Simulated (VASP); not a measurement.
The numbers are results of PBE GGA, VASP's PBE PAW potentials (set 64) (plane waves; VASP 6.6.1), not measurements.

VASP input:

POSCAR:
```
PtSe2
1.0
  3.7567209514   0.0000000000   0.0000000000
 -1.8783604757   3.2534158884   0.0000000000
  0.0000000000   0.0000000000   6.2592465651
Pt Se
1 2
Cartesian
  0.0000000000   0.0000000000   0.0000000000
  1.8783623541   1.0844708783   4.8484749818
 -0.0000018784   2.1689450101   1.4107715833
```

KPOINTS:
```
Automatic mesh
0
Gamma
8 8 4
0 0 0
```

**INCAR**
```
SYSTEM=PtSe2
PREC=Normal; ENCUT=400; LREAL=.FALSE.
LASPH=.TRUE.
EDIFF=1E-5; NELM=100; NELMIN=4
ALGO=Fast; LMAXMIX=6
ISMEAR=0; SIGMA=0.05
GGA=PE
IBRION=2; NSW=20; ISIF=2
EDIFFG=-0.03
LWAVE=.FALSE.; LCHARG=.FALSE.
```

POTCAR, in this order: Pt Se (PBE.64 set). Program: vasp_std.

Output

OSZICAR:
```
       N       E                     dE             d eps       ncg     rms          rms(c)
DAV:   1     0.964843986072E+02    0.96484E+02   -0.84370E+03  1090   0.101E+03
DAV:   2    -0.107461034303E+02   -0.10723E+03   -0.10463E+03  1358   0.204E+02
DAV:   3    -0.149721658434E+02   -0.42261E+01   -0.42093E+01  1281   0.452E+01
DAV:   4    -0.150122258766E+02   -0.40060E-01   -0.40051E-01  1302   0.464E+00
DAV:   5    -0.150127524396E+02   -0.52656E-03   -0.52656E-03  1295   0.507E-01    0.108E+01
RMM:   6    -0.144455033342E+02    0.56725E+00   -0.45730E+00  1050   0.135E+01    0.645E+00
RMM:   7    -0.142031235287E+02    0.24238E+00   -0.46469E-01  1050   0.487E+00    0.326E+00
RMM:   8    -0.141862456941E+02    0.16878E-01   -0.77510E-02  1050   0.156E+00    0.660E-01
RMM:   9    -0.141818931743E+02    0.43525E-02   -0.12328E-02  1050   0.817E-01    0.193E-01
RMM:  10    -0.141820158872E+02   -0.12271E-03   -0.19792E-03  1050   0.301E-01    0.573E-02
RMM:  11    -0.141820916802E+02   -0.75793E-04   -0.33306E-04  1053   0.126E-01    0.261E-02
RMM:  12    -0.141821021296E+02   -0.10449E-04   -0.70062E-05   943   0.568E-02    0.127E-02
RMM:  13    -0.141821011200E+02    0.10096E-05   -0.22417E-05   703   0.299E-02
   1 F= -.14182101E+02 E0= -.14182101E+02  d E =-.141821E+02
       N       E                     dE             d eps       ncg     rms          rms(c)
DAV:   1    -0.142552127209E+02   -0.73111E-01   -0.44972E+00  1050   0.124E+01    0.100E+00
RMM:   2    -0.142670223908E+02   -0.11810E-01   -0.14925E-01  1050   0.240E+00    0.377E-01
RMM:   3    -0.142685289213E+02   -0.15065E-02   -0.15276E-02  1057   0.886E-01    0.234E-01
RMM:   4    -0.142687212698E+02   -0.19235E-03   -0.27475E-03  1064   0.365E-01    0.143E-01
RMM:   5    -0.142687280809E+02   -0.68111E-05   -0.59584E-04  1047   0.182E-01    0.256E-02
RMM:   6    -0.142687294627E+02   -0.13818E-05   -0.11200E-04   956   0.750E-02    0.144E-02
RMM:   7    -0.142687305468E+02   -0.10841E-05   -0.35248E-05   785   0.418E-02
   2 F= -.14268731E+02 E0= -.14268731E+02  d E =-.866294E-01
       N       E                     dE             d eps       ncg     rms          rms(c)
DAV:   1    -0.142873147856E+02   -0.18585E-01   -0.47263E+00  1050   0.127E+01    0.110E+00
RMM:   2    -0.142998277217E+02   -0.12513E-01   -0.15902E-01  1050   0.248E+00    0.427E-01
RMM:   3    -0.143015249770E+02   -0.16973E-02   -0.16924E-02  1060   0.920E-01    0.255E-01
RMM:   4    -0.143017188567E+02   -0.19388E-03   -0.28441E-03  1062   0.379E-01    0.138E-01
RMM:   5    -0.143017246334E+02   -0.57766E-05   -0.58031E-04  1047   0.184E-01    0.256E-02
RMM:   6    -0.143017297512E+02   -0.51178E-05   -0.11975E-04   966   0.777E-02    0.157E-02
RMM:   7    -0.143017312948E+02   -0.15436E-05   -0.34019E-05   782   0.425E-02
   3 F= -.14301731E+02 E0= -.14301731E+02  d E =-.119630E+00
```

### OUTCAR
```
------------------------ aborting loop because EDIFF is reached ----------------------------------------
  FORCE on cell =-STRESS in cart. coord.  units (eV):
  Direction    XX          YY          ZZ          XY          YZ          ZX
  --------------------------------------------------------------------------------------
  Total       -0.1295083     -0.1295083     -0.0516755      0.0000000      0.0000000      0.0000000
  in kB       -2.7123000     -2.7123002     -1.0822433      0.0000000      0.0000000      0.0000000
  external PRESSURE =      -2.1689478 kB  Pullay stress =       0.0000000 kB
  volume of cell :       76.50
      direct lattice vectors                 reciprocal lattice vectors
     3.756720951  0.000000000  0.000000000     0.266189587  0.153684625  0.000000000
    -1.878360476  3.253415888  0.000000000     0.000000000  0.307369250  0.000000000
     0.000000000  0.000000000  6.259246565     0.000000000  0.000000000  0.159763638
 POSITION                                       TOTAL-FORCE (eV/Angst)
 -----------------------------------------------------------------------------------
      0.00000      0.00000      0.00000        -0.000000      0.000000      0.000000
      1.87836      1.08447      4.95334         0.000000      0.000000      0.024312
     -0.00000      2.16895      1.30591        -0.000000     -0.000000     -0.024312
 -----------------------------------------------------------------------------------
    total drift:                               -0.000000      0.000000      0.000000
  FREE ENERGIE OF THE ION-ELECTRON SYSTEM (eV)
  ---------------------------------------------------
  free  energy   TOTEN  =       -14.3017312948 eV

  energy  without entropy=      -14.3017312948  energy(sigma->0) =      -14.30173129

 reached required accuracy - stopping structural energy minimisation
```
(Selected blocks of OUTCAR.)

**CONTCAR**
```
PtSe2
   1.00000000000000
     3.7567209514000002    0.0000000000000000    0.0000000000000000
    -1.8783604757000001    3.2534158884000002    0.0000000000000000
     0.0000000000000000    0.0000000000000000    6.2592465650999998
  Pt              Se
     1     2
Direct
     0.0000000000000000    0.0000000000000000    0.0000000000000000
     0.6666669999999968    0.3333330000000032    0.7913637143066962
     0.3333330000000032    0.6666669999999968    0.2086362856933038
```

Without a dispersion term in the relaxation, distances and binding between the weakly bound layers, chains or molecules are unreliable, and so is what depends on them.

The structure comes from a computed database's PtSe2 entry (P-3m1); how it stands against other phases isn't given here. This run relaxes the ions in a fixed cell. Symmetry was kept, so distortions that lower it aren't found.
